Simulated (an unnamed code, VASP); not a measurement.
## B9C41 (B-doped (5,5) graphene nanotube bundle) in two plane-wave programs

One calculation is typed for both programs; each brings its own data sets. How far apart do they land? Of the first pair: The structure shown is the start of the unnamed-code relaxation below; VASP solves that cell, so the two are compared at the walk's first step.

Method: plane waves, with VASP 6.6.1 beside it; PBEsol, in the unnamed code.

## (1) Set-up

The cell holds 100 atoms: 82 C and 18 B. Cell: a = 10.081 Å, b = 10.081 Å, c = 12.744 Å, α = 90.0°, β = 90.0°, γ = 120.0°. It derives from C (graphene). As first built, before any earlier steps moved the atoms or strained the cell (in the runner's words): graphene sheet (a = 2.46 A) rolled into an (5,5) tube of diameter 6.78 A, 5 periods, hexagonal bundle with 3.3 A between walls, 18 C replaced by B at random; minimised with a classical potential (cell length normal to the plane free). The structure's axis is c.

## (2) the unnamed code: relaxation, PBEsol

The unnamed code runs on its default PAW (the set named soft_2) files.

The two programs are compared at the cell with which this relaxation starts, whose forces are those of its first step.

Input file input.yaml:

```yaml
crystal:
  lattice:
    - [10.08135, 0.0, 0.0]
    - [-5.04067, 8.7307, 0.0]
    - [0.0, 0.0, 12.7436]
  atoms:
    - { symbol: C, position: [0.37472, 0.07822, 0.08099] }
    - { symbol: C, position: [0.3913, 0.16059, 0.98581] }
    - { symbol: C, position: [0.36719, 0.29012, 0.98227] }
    - { symbol: C, position: [0.33882, 0.34266, 0.08095] }
    - { symbol: C, position: [0.23298, 0.40012, 0.08595] }
    - { symbol: C, position: [0.16084, 0.40038, 0.18372] }
    - { symbol: C, position: [0.99195, 0.3583, 0.97821] }
    - { symbol: B, position: [0.9079, 0.31718, 0.08249] }
    - { symbol: C, position: [0.75307, 0.16541, 0.08882] }
    - { symbol: C, position: [0.7037, 0.08549, 0.18583] }
    - { symbol: B, position: [0.60697, 0.91709, 0.98267] }
    - { symbol: C, position: [0.61306, 0.84293, 0.08784] }
    - { symbol: C, position: [0.63574, 0.7118, 0.08298] }
    - { symbol: C, position: [0.66077, 0.65598, 0.18283] }
    - { symbol: C, position: [0.7517, 0.58265, 0.18295] }
    - { symbol: B, position: [0.82684, 0.56958, 0.0826] }
    - { symbol: C, position: [0.00253, 0.63985, 0.08653] }
    - { symbol: C, position: [0.07925, 0.69636, 0.18508] }
    - { symbol: C, position: [0.22676, 0.83744, 0.1842] }
    - { symbol: C, position: [0.2875, 0.91311, 0.08394] }
    - { symbol: C, position: [0.37614, 0.08076, 0.28706] }
    - { symbol: B, position: [0.41112, 0.16884, 0.18372] }
    - { symbol: C, position: [0.37974, 0.30406, 0.18092] }
    - { symbol: C, position: [0.34602, 0.35232, 0.27941] }
    - { symbol: C, position: [0.23031, 0.39657, 0.28259] }
    - { symbol: C, position: [0.1613, 0.39781, 0.38106] }
    - { symbol: C, position: [0.00424, 0.3645, 0.18232] }
    - { symbol: B, position: [0.90781, 0.3205, 0.28222] }
    - { symbol: C, position: [0.75771, 0.16454, 0.28372] }
    - { symbol: C, position: [0.70621, 0.08661, 0.38206] }
[... 64 atom lines left out ...]
    - { symbol: C, position: [0.76437, 0.59532, 0.97998] }
    - { symbol: C, position: [0.83288, 0.58777, 0.88363] }
    - { symbol: B, position: [0.99878, 0.62018, 0.88599] }
    - { symbol: C, position: [0.08422, 0.68907, 0.98917] }
    - { symbol: C, position: [0.22929, 0.83099, 0.98469] }
    - { symbol: C, position: [0.28839, 0.90335, 0.88344] }
kpoints:
  mp_grid: { grid: [2, 2, 1] }
hamiltonian:
  xc: pbesol
scf:
  occupations: { method: fermi_dirac, width: 0.05 }
output:
  forces: true
relax:
  f_tol: 0.05
  max_steps: 186
```

On the command line:

```sh
$ dft run input.yaml --threads 4 --pin off --max-ram 8192MiB --backend cpu --events-out ev --progress --plain --runs-dir out
```

Numbers of over 12 decimals in the logs are rounded to 6 here.

The program printed:

```text
Engine: dft, aarch64-unknown-linux-gnu
Pseudopotentials: kind: paw
Pseudopotential: C, paw, valence charge 4, recommended cutoff 420 eV (normal), C.paw
Pseudopotential: B, paw, valence charge 3, recommended cutoff 420 eV (normal), B.paw
Functional definition: PBEsol
  exchange = pbesol_x
  correlation = pbesol_c
Crystal: 100 atoms, lattice volume = 1121.657 Å³
Basis set: ecut = 420 eV, 21883 PW (Γ), exchange–correlation on 144×144×180 points (8 copies of the dense FFT grid, shifted against one another)
Bands: 291, of which v1, the nominal top of the filled ones, is band 191 counted from 1 (190 counted from 0)
Symmetry: 1 space group operations
Space group: P1 (ITA 1), of the structure as read, at distance tolerance 1.0e-4 Å
k-points: 4
Non-local potential: C, projectors of the file, l = 0: 2, l = 1: 2, l = 2: 1
Non-local potential: B, projectors of the file, l = 0: 2, l = 1: 2, l = 2: 1
PAW form: soft (Blöchl's): semilocal exchange-correlation on the pseudo side does not see the compensation charge
PAW frozen core: C, regenerated for the run's functional, and the local potential with it (the file was generated under x = pbe(κ = 0.804, μ = 0.219515), c = pbe(β = 0.066725))
PAW frozen core: B, regenerated for the run's functional, and the local potential with it (the file was generated under x = pbe(κ = 0.804, μ = 0.219515), c = pbe(β = 0.066725))
PAW one-centre angular grid: C, 110 points (default); XC on 64 Gauss nodes
PAW one-centre angular grid: B, 110 points (default); XC on 64 Gauss nodes
Initial density: superposition of atomic densities (neutral atoms: chi_scale 0, normalization atom), corrected by the library's trained network
Initial wavefunctions: pseudopotential atomic-orbital guess
Functional: x = pbesol(κ = 0.804, μ = 0.123457), c = pbesol(β = 0.046)
SCF iter   1: F=—  HF=-22937.699097 eV  |F-HF|=—  |Δ(HF+E_count)|=         —  Δρ=8.86e-3  dr2=1.13e0  ethr=1.77e-3  ⟨swp⟩=6.0  Hψ=5209  notcnv=0  defer=273
preconditioner: auto → LDOS  [metal: Δε(μ)=0.033 eV  Ē_g=13.412 eV  σ=0.050 eV  W_gap=0.16  n_scr=224 (ndim 8)  ℏωp=21.7 eV  f_vac=0.173  D(μ)=18.59/eV (n_scr^D=96)  β→1.0]
SCF iter   2: F=—  HF=-22937.578412 eV  |F-HF|=—  |Δ(HF+E_count)|=   1.21e-1  Δρ=3.54e-3  dr2=2.41e-1  ethr=2.96e-4  ⟨swp⟩=2.0  Hψ=1861  notcnv=0  defer=332
SCF iter   3: F=—  HF=-22937.536361 eV  |F-HF|=—  |Δ(HF+E_count)|=   4.21e-2  Δρ=1.30e-3  dr2=4.49e-2  ethr=6.31e-5  ⟨swp⟩=2.0  Hψ=1528  notcnv=0  defer=332
SCF iter   4: F=—  HF=-22937.527389 eV  |F-HF|=—  |Δ(HF+E_count)|=   8.97e-3  Δρ=4.52e-4  dr2=5.29e-3  ethr=1.18e-5  ⟨swp⟩=2.8  Hψ=1913  notcnv=0  defer=332
SCF iter   5: F=—  HF=-22937.526781 eV  |F-HF|=—  |Δ(HF+E_count)|=   6.07e-4  Δρ=1.94e-4  dr2=8.78e-4  ethr=1.38e-6  ⟨swp⟩=2.8  Hψ=1485  notcnv=0  defer=332
SCF iter   6: F=—  HF=-22937.526661 eV  |F-HF|=—  |Δ(HF+E_count)|=   1.20e-4  Δρ=7.59e-5  dr2=1.36e-4  ethr=2.30e-7  ⟨swp⟩=2.0  Hψ=1425  notcnv=0  defer=332
SCF iter   7: F=-22937.526627 eV  HF=-22937.526646 eV  |F-HF|=1.89e-5  |Δ(HF+E_count)|=   1.57e-5  Δρ=3.17e-5  dr2=2.33e-5  ethr=1.64e-8  ⟨swp⟩=2.0  Hψ=3499  notcnv=0
SCF 1 converged in 7 iterations: F = -22937.526627 eV  dr2 = 2.33e-5
  greatest PAW one-centre occupation: 0.683 electrons in one spin orbital (limit 2), on the C atom at site 6 (counted from 0), in its partial waves of l = 0
relax step   1: F+E_penalty+E_count = -22937.52662685 eV  Δ(F+E_penalty+E_count) = +0.000e0 eV  max|allowed force component| = 6.856e0 eV/Å  Δτ_max = 0.0000 Å  (7 SCF iters, dr2 threshold 6.25e-5 eV, accepted)
Initial density: handed on by an earlier stage of this run
Initial wavefunctions: those handed on with the density
iter 1 solved again at ethr=1.16e-3 eV; its pass at ethr=3.10e-3 eV (dr2=4.42e0 eV) is discarded
SCF iter   1: F=—  HF=-22941.987926 eV  |F-HF|=—  |Δ(HF+E_count)|=         —  Δρ=2.13e-2  dr2=4.36e0  ethr=1.16e-3  ⟨swp⟩=1.0  Hψ=4121  notcnv=0  defer=333
preconditioner: auto → LDOS  [metal: Δε(μ)=0.039 eV  Ē_g=13.447 eV  σ=0.050 eV  W_gap=0.19  n_scr=224 (ndim 8)  ℏωp=21.7 eV  f_vac=0.175  D(μ)=18.65/eV (n_scr^D=96)  β→1.0]
SCF iter   2: F=—  HF=-22941.321032 eV  |F-HF|=—  |Δ(HF+E_count)|=   6.67e-1  Δρ=9.22e-3  dr2=1.37e0  ethr=1.14e-3  ⟨swp⟩=4.0  Hψ=1604  notcnv=0  defer=333
SCF iter   3: F=—  HF=-22940.892196 eV  |F-HF|=—  |Δ(HF+E_count)|=   4.29e-1  Δρ=1.91e-3  dr2=6.52e-2  ethr=3.58e-4  ⟨swp⟩=3.5  Hψ=1543  notcnv=0  defer=333
SCF iter   4: F=—  HF=-22940.879879 eV  |F-HF|=—  |Δ(HF+E_count)|=   1.23e-2  Δρ=6.88e-4  dr2=9.94e-3  ethr=1.71e-5  ⟨swp⟩=2.2  Hψ=1975  notcnv=0  defer=333
SCF iter   5: F=—  HF=-22940.878398 eV  |F-HF|=—  |Δ(HF+E_count)|=   1.48e-3  Δρ=2.61e-4  dr2=1.38e-3  ethr=2.60e-6  ⟨swp⟩=2.0  Hψ=1304  notcnv=0  defer=333
SCF iter   6: F=—  HF=-22940.878206 eV  |F-HF|=—  |Δ(HF+E_count)|=   1.92e-4  Δρ=9.41e-5  dr2=1.46e-4  ethr=3.61e-7  ⟨swp⟩=2.0  Hψ=1530  notcnv=0  defer=333
[...]
atom  93  C     -0.00421461     0.00682593    -0.00207979
  atom  94  C      0.00247136     0.00025657     0.00496442
  atom  95  C     -0.00524660     0.00329235     0.00918366
  atom  96  C      0.00086384     0.00055336    -0.00055749
  atom  97  B      0.00337581    -0.00378557     0.00127180
  atom  98  C     -0.00021799    -0.00229996    -0.00300944
  atom  99  C      0.00043741    -0.00482088    -0.00496241
  atom 100  C      0.00334530    -0.00676714    -0.00287872
  max |Σ_I F_I| component: 1.60e-4 eV/Å
--- Relaxed structure (18 steps of the walk, 16 accepted, 0 SCFs on fresh bases) ---
  F+E_penalty+E_count = -22943.89001251 eV   max|allowed force component| = 2.259e-2 eV/Å
  atoms:
    - { symbol: C, position: [0.324100, 0.026902, 0.079317] }
    - { symbol: C, position: [0.342695, 0.109673, 0.984427] }
    - { symbol: C, position: [0.329020, 0.241834, 0.981805] }
    - { symbol: C, position: [0.308373, 0.303285, 0.080464] }
    - { symbol: C, position: [0.221787, 0.378011, 0.084411] }
    - { symbol: C, position: [0.167211, 0.395918, 0.184721] }
    - { symbol: C, position: [1.021363, 0.437613, 0.974823] }
    - { symbol: B, position: [0.929235, 0.384363, 0.087873] }
    - { symbol: C, position: [0.783679, 0.221647, 0.090778] }
    - { symbol: C, position: [0.742147, 0.132777, 0.187203] }
    - { symbol: B, position: [0.645411, 0.956531, 0.983512] }
    - { symbol: C, position: [0.651252, 0.884583, 0.088969] }
    - { symbol: C, position: [0.666245, 0.752508, 0.085192] }
    - { symbol: C, position: [0.689512, 0.692730, 0.184507] }
    - { symbol: C, position: [0.752422, 0.595339, 0.184218] }
    - { symbol: B, position: [0.814003, 0.575041, 0.082056] }
    - { symbol: C, position: [-0.026564, 0.579415, 0.088144] }
    - { symbol: C, position: [0.055557, 0.648236, 0.185616] }
    - { symbol: C, position: [0.190470, 0.789291, 0.183095] }
    - { symbol: C, position: [0.245553, 0.865319, 0.080300] }
    - { symbol: C, position: [0.338443, 0.028771, 0.284607] }
    - { symbol: B, position: [0.358573, 0.113885, 0.181361] }
    - { symbol: C, position: [0.348760, 0.261877, 0.177256] }
    - { symbol: C, position: [0.327321, 0.315475, 0.274968] }
    - { symbol: C, position: [0.229791, 0.378370, 0.282125] }
    - { symbol: C, position: [0.169742, 0.396235, 0.384134] }
    - { symbol: C, position: [0.029676, 0.398464, 0.182656] }
    - { symbol: B, position: [0.936877, 0.382040, 0.284488] }
    - { symbol: C, position: [0.788626, 0.213522, 0.284034] }
[...]
- { symbol: B, position: [0.813503, 0.571011, 0.285405] }
[...]
- { symbol: B, position: [0.376432, 0.269828, 0.377235] }
    - { symbol: B, position: [0.356076, 0.341604, 0.488532] }
[...]
- { symbol: B, position: [0.935160, 0.384010, 0.480839] }
[...]
- { symbol: B, position: [0.362528, 0.119335, 0.583478] }
[...]
- { symbol: B, position: [0.791996, 0.217342, 0.679598] }
[...]
- { symbol: B, position: [0.827007, 0.584541, 0.683906] }
    - { symbol: B, position: [0.986263, 0.557689, 0.679101] }
[...]
- { symbol: B, position: [0.332549, 0.027286, 0.883272] }
[...]
- { symbol: B, position: [0.164447, 0.408211, 0.979912] }
    - { symbol: B, position: [1.039950, 0.449256, 0.779539] }
[...]
- { symbol: B, position: [0.725338, 0.143000, 0.986237] }
[...]
- { symbol: C, position: [0.648075, 0.885173, 0.878032] }
    - { symbol: C, position: [0.666615, 0.755082, 0.880731] }
    - { symbol: C, position: [0.686417, 0.697328, 0.981566] }
    - { symbol: C, position: [0.761523, 0.609275, 0.978495] }
    - { symbol: C, position: [0.815279, 0.583931, 0.883223] }
    - { symbol: B, position: [0.964706, 0.570426, 0.883709] }
    - { symbol: C, position: [0.063984, 0.621512, 0.989806] }
    - { symbol: C, position: [0.196383, 0.776038, 0.982729] }
    - { symbol: C, position: [0.252618, 0.853717, 0.884218] }
```

Run time: 7.9 min. Hardware: 4 threads of Arm Neoverse V2, shared host; peak memory 6.1 GiB.

## (3) VASP: single point, PBEsol, start cell, pair 1

The same cell, functional, mesh and smearing now go to VASP, with its own data sets.

Lines of VASP's logs that name or quote its potential files are left out.

Input file INCAR:

```
SYSTEM = B9C41
PREC = Accurate
ENCUT = 520
EDIFF = 1E-06
NELM = 120
ISMEAR = -1
SIGMA = 0.05
LREAL = Auto
ALGO = Normal
GGA = PS
NBANDS = 264
LORBIT = 11
LWAVE = .FALSE.
LCHARG = .FALSE.
ISIF = 2
LASPH = .TRUE.
GGA_COMPAT = .FALSE.
KPAR = 4
```

Input file POSCAR:

```
B9C41
1.0
   10.0813500000      0.0000000000      0.0000000000
   -5.0406700000      8.7307000000      0.0000000000
    0.0000000000      0.0000000000     12.7436000000
C B
82 18
Direct
    0.3747188961      0.0782182414      0.0809896732
    0.3913069670      0.1605942250      0.9858124863
    0.3671956289      0.2901256486      0.9822734549
    0.3388195149      0.3426643912      0.0809504379
    0.2329803942      0.4001168291      0.0859490254
    0.1608400464      0.4003802673      0.1837235946
    0.9919471497      0.3582988764      0.9782086694
    0.7530689038      0.1654048358      0.0888210553
    0.7036988172      0.0854914268      0.1858266110
    0.6130577640      0.8429335563      0.0878401708
    0.6357424182      0.7117985958      0.0829828306
    0.6607745146      0.6559840563      0.1828290279
    0.7516971360      0.5826451487      0.1829467340
    0.0025245163      0.6398456023      0.0865297090
    0.0792468312      0.6963588258      0.1850811388
    0.2267590241      0.8374357153      0.1842022662
    0.2875004101      0.9131112053      0.0839401739
    0.3761390601      0.0807609928      0.2870617408
    0.3797399310      0.3040649662      0.1809221884
    0.3460180159      0.3523199743      0.2794108415
    0.2303123139      0.3965661402      0.2825889074
    0.1613030161      0.3978146082      0.3810618663
    0.0042356465      0.3644954013      0.1823189680
    0.7577024241      0.1645343443      0.2837188863
    0.7062141579      0.0866139027      0.3820584450
    0.6316654751      0.9209570825      0.1858893876
    0.6183453857      0.8436093326      0.2843231112
    0.6329557982      0.7075148614      0.2831695910
    0.6615370677      0.6557435257      0.3828823880
    0.7597663115      0.5893800039      0.3863272545
[... 64 atom lines left out ...]
    0.9941788382      0.6199502904      0.6806475407
    0.3892816199      0.0803830163      0.8836906369
    0.1659640830      0.4177900970      0.9818497128
    0.9978755976      0.3689853047      0.7815687875
    0.6838072448      0.0898095227      0.9826108792
    0.9987769029      0.6201793671      0.8859898302
```

Input file KPOINTS:

```
Automatic mesh
0
Gamma
2 2 1
0 0 0
```

PAW data sets: C and B (PBE family, release 64).

On the command line:

```sh
$ mpirun -np 8 vasp_std
```

The program printed:

```text
[banner, memory and clock lines left out]
running    8 mpi-ranks, on    1 nodes
[...]
|                                                                             |
|           W    W    AA    RRRRR   N    N  II  N    N   GGGG   !!!           |
|           W    W   A  A   R    R  NN   N  II  NN   N  G    G  !!!           |
|           W    W  A    A  R    R  N N  N  II  N N  N  G       !!!           |
|           W WW W  AAAAAA  RRRRR   N  N N  II  N  N N  G  GGG   !            |
|           WW  WW  A    A  R   R   N   NN  II  N   NN  G    G                |
|           W    W  A    A  R    R  N    N  II  N    N   GGGG   !!!           |
|                                                                             |
|     For optimal performance we recommend to set                             |
|       NCORE = 2 up to number-of-cores-per-socket                            |
|     NCORE specifies how many cores store one orbital (NPAR=cpu/NCORE).      |
|     This setting can greatly improve the performance of VASP for DFT.       |
[...]
|                                                                             |
|     You enforced a specific xc type in the INCAR file but a different       |
|     [... a line on the potential file left out ...]
|     I HOPE YOU KNOW WHAT YOU ARE DOING!                                     |
|                                                                             |

 LDA part: xc-table for (Slater+PW92), standard interpolation
 POSCAR, INCAR and KPOINTS ok, starting setup
[...]
entering main loop
       N       E                     dE             d eps       ncg     rms          rms(c)
DAV:   1     0.169073000503E+04    0.16907E+04   -0.18270E+05  2128   0.131E+03
DAV:   2    -0.741876357710E+03   -0.24326E+04   -0.22916E+04  2688   0.283E+02
DAV:   3    -0.940389804921E+03   -0.19851E+03   -0.19439E+03  2472   0.791E+01
DAV:   4    -0.946126627529E+03   -0.57368E+01   -0.57072E+01  2672   0.145E+01
[...]
DAV:  18    -0.878636729165E+03    0.47400E-05   -0.71908E-06  2128   0.542E-03    0.281E-03
DAV:  19    -0.878636730286E+03   -0.11218E-05   -0.20759E-06  1808   0.268E-03    0.132E-03
DAV:  20    -0.878636730891E+03   -0.60501E-06   -0.46832E-07  1584   0.130E-03
   1 F= -.87863673E+03 E0= -.87855504E+03  d E =-.163389E+00
```

[end of part 1 of 2]

[Lines on the potential files, build, host, timing and source positions are cut from VASP's logs without a mark.]

[Logs are printed without paths, hosts, clocks, repeated set-up lines and the standing remarks that a program may print on its own settings, such as how far it seeks lower states.]

[Hosts, paths, dates, database ids (printed as entryN), source tags and the programs' standing remarks are cut or masked in the printed files.]

[VASP runs that did not converge can be left out without a line of their own.]
